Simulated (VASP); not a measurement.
OSZICAR of a VASP run on InTe (space group Fm-3m):

**OSZICAR**
```
       N       E                     dE             d eps       ncg     rms          rms(c)
DAV:   1     0.109822216550E+03    0.10982E+03   -0.73819E+03  1893   0.125E+03
DAV:   2     0.224957198702E-02   -0.10982E+03   -0.10764E+03  1962   0.304E+02
DAV:   3    -0.747480125881E+01   -0.74771E+01   -0.74177E+01  2442   0.861E+01
DAV:   4    -0.767466127720E+01   -0.19986E+00   -0.20016E+00  2363   0.154E+01
DAV:   5    -0.768217592761E+01   -0.75147E-02   -0.75136E-02  2666   0.253E+00    0.561E+00
DAV:   6    -0.762065084370E+01    0.61525E-01   -0.12346E-01  2543   0.660E+00    0.335E+00
DAV:   7    -0.761361049886E+01    0.70403E-02   -0.42442E-02  2652   0.266E+00    0.701E-01
DAV:   8    -0.761238048185E+01    0.12300E-02   -0.64220E-03  2574   0.134E+00    0.147E-01
DAV:   9    -0.761241361390E+01   -0.33132E-04   -0.40411E-04  2340   0.310E-01    0.648E-02
DAV:  10    -0.761241012472E+01    0.34892E-05   -0.23678E-05  2837   0.718E-02    0.436E-02
DAV:  11    -0.761241057378E+01   -0.44906E-06   -0.34016E-06  2324   0.303E-02    0.176E-02
DAV:  12    -0.761241160816E+01   -0.10344E-05   -0.72822E-07  2277   0.172E-02    0.281E-03
DAV:  13    -0.761241170413E+01   -0.95976E-07   -0.42473E-08  1191   0.163E-03
   1 F= -.76124117E+01 E0= -.76124117E+01  d E =0.000000E+00
```

**Question.** Which electronic solver shows in the log?

**Answer.** It is blocked Davidson (ALGO = Normal, or the opening steps of other solvers). The INCAR had ALGO = Normal.

**Question.** Can the final energy be trusted as converged?

**Answer.** The run converged. It stopped with EDIFF = 1E-7, NELM = 100 (LDA (Ceperley-Alder, Perdew-Zunger), plane waves, VASP's LDA PAW potentials (set 64)).

The structure comes from a measured InTe entry (Fm-3m) of the Crystallography Open Database, whose conditions weren't checked. It was relaxed first. The electron count is odd and the run is not spin-polarised, which forces a metal.
